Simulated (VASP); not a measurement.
# Gap, carriers and strain in GeMo (Fm-3m), part 3 of 3

The runs below take GeMo at its given cell and follow the band edges through several levels. The cell is generated by rule, not measured, and may not be a known phase.

VASP 6.6.1, plane waves and PAW; the level of theory is named at each step.

So far. Step 3 (Bands on a dense mesh): At -20.6 GPa the cell is away from the equilibrium volume of this level: left free, it would shrink. Step 5 (Orbitals for bands with HSE06, ENCUT 410): The run ends at a pressure of -20.78 GPa.

The structure was built from a prototype and need not be the compound's stable phase.

### Step 7. Orbitals for bands with HSE06, ENCUT 417

Against the failed run before it, this one has the cutoff, the threshold and the exact exchange changed.

This step: PBE; plane waves and PAW (Mo_sv, Ge_d); invented cell (VASP 6.6.1).

Input file INCAR:

```
SYSTEM = GeMo
PREC = Accurate
ENCUT = 417
EDIFF = 1E-05
NELM = 100
ISMEAR = 0
SIGMA = 0.02
LREAL = .FALSE.
ALGO = Normal
GGA = PE
NBANDS = 20
LORBIT = 11
LWAVE = .TRUE.
LCHARG = .FALSE.
KPAR = 4
```

Input file POSCAR:

```
GeMo
1.0
    0.0000000000      2.7500000000      2.7500000000
    2.7500000000      0.0000000000      2.7500000000
    2.7500000000      2.7500000000      0.0000000000
Mo Ge
1 1
Direct
    0.0000000000      0.0000000000      0.0000000000
    0.5000000000      0.5000000000      0.5000000000
```

Input file KPOINTS:

```
Automatic mesh
0
Gamma
4 4 4
0 0 0
```

The projector-augmented-wave data sets are Mo_sv and Ge_d (PBE family, release 64).

Started as:

```
mpirun -np 4 vasp_std
```

The log of the run:

```text
[... set-up lines as in an earlier step ...]
 entering main loop
       N       E                     dE             d eps       ncg     rms          rms(c)
DAV:   1     0.231472023963E+03    0.23147E+03   -0.12629E+04   372   0.269E+03
DAV:   2     0.611524322278E+01   -0.22536E+03   -0.21967E+03   340   0.588E+02
DAV:   3    -0.146624013685E+02   -0.20778E+02   -0.20105E+02   372   0.125E+02
DAV:   4    -0.151627127352E+02   -0.50031E+00   -0.49881E+00   348   0.200E+01
[...]
DAV:  10    -0.140073660548E+02    0.44988E-04   -0.10453E-03   400   0.373E-01    0.519E-02
DAV:  11    -0.140073353594E+02    0.30695E-04   -0.18502E-04   396   0.117E-01    0.162E-02
DAV:  12    -0.140073349610E+02    0.39845E-06   -0.74498E-06   200   0.299E-02
   1 F= -.14007335E+02 E0= -.14007088E+02  d E =-.494427E-03
 writing wavefunctions
```

Run time: 2.4 s. Hardware: 4 MPI ranks of AMD EPYC 9R14 (Zen 4), shared host; peak memory 0.5 GiB.

Parts of OUTCAR (step 7):

```text
  Total       -5.3839326     -5.3839326     -5.3839326     -0.0000000     -0.0000000      0.0000000
  in kB     -207.3872811   -207.3872811   -207.3872811     -0.0000000     -0.0000000      0.0000000
  external PRESSURE =    -207.3872811 kB  Pullay stress =       0.0000000 kB

 POSITION                                       TOTAL-FORCE (eV/Angst)
 -----------------------------------------------------------------------------------
      0.00000      0.00000      0.00000        -0.000000     -0.000000     -0.000000
      2.75000      2.75000      2.75000         0.000000      0.000000      0.000000
 -----------------------------------------------------------------------------------
    total drift:                                0.000000      0.000000      0.000000

  FREE ENERGIE OF THE ION-ELECTRON SYSTEM (eV)
  ---------------------------------------------------
  free  energy   TOTEN  =       -14.0073349610 eV

  energy  without entropy=      -14.0068405344  energy(sigma->0) =      -14.00708775

[... 1 part as in an earlier step ...]

[... 2 further parts left out ...]
[key lines of the parts left out:]
E-fermi :   6.9546
```

Numbers from this step:

```yaml
pressure: -20.74 GPa
```

The run ends at a pressure of -20.74 GPa.

### Step 8. Bands with HSE06, ENCUT 417

This step: HSE06; plane waves and PAW (Mo_sv, Ge_d); invented cell (VASP 6.6.1).

Input file INCAR:

```
SYSTEM = GeMo
PREC = Accurate
ENCUT = 417
EDIFF = 1E-06
NELM = 100
ISMEAR = 0
SIGMA = 0.02
LREAL = .FALSE.
ALGO = Normal
LHFCALC = .TRUE.
AEXX = 0.25
GGA = PE
HFSCREEN = 0.2
LASPH = .TRUE.
NBANDS = 20
PRECFOCK = Fast
LORBIT = 11
LWAVE = .FALSE.
LCHARG = .FALSE.
KPAR = 4
ISIF = 2
```

POSCAR is that of step 7.

KPOINTS is that of step 7.

Input file KPOINTS_OPT:

```
Line mode
8
Line-mode
Reciprocal
  0.00000000   0.00000000   0.00000000 GAMMA
  0.50000000   0.00000000   0.50000000 X

  0.50000000   0.00000000   0.50000000 X
  0.50000000   0.25000000   0.75000000 W

  0.50000000   0.25000000   0.75000000 W
  0.37500000   0.37500000   0.75000000 K

  0.37500000   0.37500000   0.75000000 K
  0.00000000   0.00000000   0.00000000 GAMMA

  0.00000000   0.00000000   0.00000000 GAMMA
  0.50000000   0.50000000   0.50000000 L

  0.50000000   0.50000000   0.50000000 L
  0.62500000   0.25000000   0.62500000 U

  0.62500000   0.25000000   0.62500000 U
  0.50000000   0.25000000   0.75000000 W

  0.50000000   0.25000000   0.75000000 W
  0.50000000   0.50000000   0.50000000 L

  0.50000000   0.50000000   0.50000000 L
  0.37500000   0.37500000   0.75000000 K

  0.62500000   0.25000000   0.62500000 U
  0.50000000   0.00000000   0.50000000 X
```

The WAVECAR or CHGCAR of an earlier step is read.

Started as:

```
mpirun -np 4 vasp_std
```

The log of the run:

```text
[... set-up lines as in an earlier step ...]
 entering main loop
       N       E                     dE             d eps       ncg     rms          rms(c)
DAV:   1    -0.163881780634E+02   -0.16388E+02   -0.76646E-01   404   0.116E+01    0.157E+00
DAV:   2    -0.163445158796E+02    0.43662E-01   -0.30077E-01   384   0.495E+00    0.878E-01
DAV:   3    -0.163575742401E+02   -0.13058E-01   -0.20566E-02   364   0.149E+00    0.473E-01
DAV:   4    -0.163559535841E+02    0.16207E-02   -0.23066E-02   328   0.836E-01    0.329E-01
[...]
DAV:   9    -0.163563533686E+02    0.33974E-05   -0.60028E-06   356   0.297E-02    0.193E-02
DAV:  10    -0.163563520685E+02    0.13001E-05   -0.26129E-06   276   0.140E-02    0.108E-02
DAV:  11    -0.163563518266E+02    0.24185E-06   -0.19363E-07   180   0.495E-03
   1 F= -.16356352E+02 E0= -.16355673E+02  d E =-.135823E-02
 Start KPOINTS_OPT (optional k-point list driver)
k-point batch [1-8\80]
       N       E                     dE             ncg
DAV:   1    -0.165324003359E+04   -0.52178E+04      384
DAV:   2    -0.362456576626E+04   -0.19713E+04      336
DAV:   3    -0.380276899282E+04   -0.17820E+03      348
DAV:   4    -0.381074325946E+04   -0.79743E+01      356
DAV:   5    -0.381089360568E+04   -0.15035E+00      356
DAV:   6    -0.381089675270E+04   -0.31470E-02      356
DAV:   7    -0.381089684645E+04   -0.93755E-04      384
DAV:   8    -0.381089684894E+04   -0.24829E-05      300
DAV:   9    -0.381089684904E+04   -0.10599E-06      216
k-point batch [9-16\80]
 -----------------------------------------------------------------------------
|                     _     ____    _    _    _____     _                     |
|                    | |   |  _ \  | |  | |  / ____|   | |                    |
|                    | |   | |_) | | |  | | | |  __    | |                    |
|                    |_|   |  _ <  | |  | | | | |_ |   |_|                    |
|                     _    | |_) | | |__| | | |__| |    _                     |
|                    (_)   |____/   \____/   \_____|   (_)                    |
|                                                                             |
|                                                                             |
|     internal error in CHECK_GEN_LAYOUT: G-vectors changed at ik:11 old:     |
|     794 new: 793                                                            |
|                                                                             |
|     If you are not a developer, you should not encounter this problem.      |
|     Please submit a bug report.                                             |
|                                                                             |
 -----------------------------------------------------------------------------

 -----------------------------------------------------------------------------
[...]
|                    |_|   |  _ <  | |  | | | | |_ |   |_|                    |
|                     _    | |_) | | |__| | | |__| |    _                     |
|                    (_)   |____/   \____/   \_____|   (_)                    |
|                                                                             |
|                                                                             |
|     internal error in CHECK_GEN_LAYOUT: G-vectors changed at ik:11 old:     |
|     794 new: 793                                                            |
|                                                                             |
|     If you are not a developer, you should not encounter this problem.      |
|     Please submit a bug report.                                             |
|                                                                             |
 -----------------------------------------------------------------------------

 -----------------------------------------------------------------------------
|                     _     ____    _    _    _____     _                     |
|                    | |   |  _ \  | |  | |  / ____|   | |                    |
|                    | |   | |_) | | |  | | | |  __    | |                    |
|                    |_|   |  _ <  | |  | | | | |_ |   |_|                    |
|                     _    | |_) | | |__| | | |__| |    _                     |
|                    (_)   |____/   \____/   \_____|   (_)                    |
|                                                                             |
|                                                                             |
|     internal error in CHECK_GEN_LAYOUT: G-vectors changed at ik:11 old:     |
|     794 new: 793                                                            |
|                                                                             |
|     If you are not a developer, you should not encounter this problem.      |
|     Please submit a bug report.                                             |
|                                                                             |
 -----------------------------------------------------------------------------

 -----------------------------------------------------------------------------
|                     _     ____    _    _    _____     _                     |
|                    | |   |  _ \  | |  | |  / ____|   | |                    |
|                    | |   | |_) | | |  | | | |  __    | |                    |
|                    |_|   |  _ <  | |  | | | | |_ |   |_|                    |
|                     _    | |_) | | |__| | | |__| |    _                     |
|                    (_)   |____/   \____/   \_____|   (_)                    |
|                                                                             |
|                                                                             |
|     internal error in CHECK_GEN_LAYOUT: G-vectors changed at ik:11 old:     |
|     794 new: 793                                                            |
|                                                                             |
|     If you are not a developer, you should not encounter this problem.      |
|     Please submit a bug report.                                             |
|                                                                             |
 -----------------------------------------------------------------------------

1
1
1
1
```

Wall time 86 s (4 MPI ranks).

The run ended with an error.

VASP's message: “internal error in CHECK_GEN_LAYOUT: G-vectors changed at ik:11 old: 794 new: 793”. No number of this run is used.

### Step 9. Results

```
gap, PBE                     : none
gap with spin-orbit coupling : none
```

What this shows: At this level the bands overlap or touch. Masses were not obtained, since there is no gap at this level. The strain response was not obtained, since there is no gap at this level.

[Lines on the potential files, build, host, timing and source positions are cut from VASP's logs without a mark.]

[Logs are printed without paths, hosts, clocks, repeated set-up lines and the standing remarks that a program may print on its own settings, such as how far it seeks lower states.]

[Hosts, paths, dates, database ids (printed as entryN), source tags and the programs' standing remarks are cut or masked in the printed files.]

[In band tables of VASP the shares of atoms and orbitals are scaled to a sum of 1 inside the atoms' spheres.]
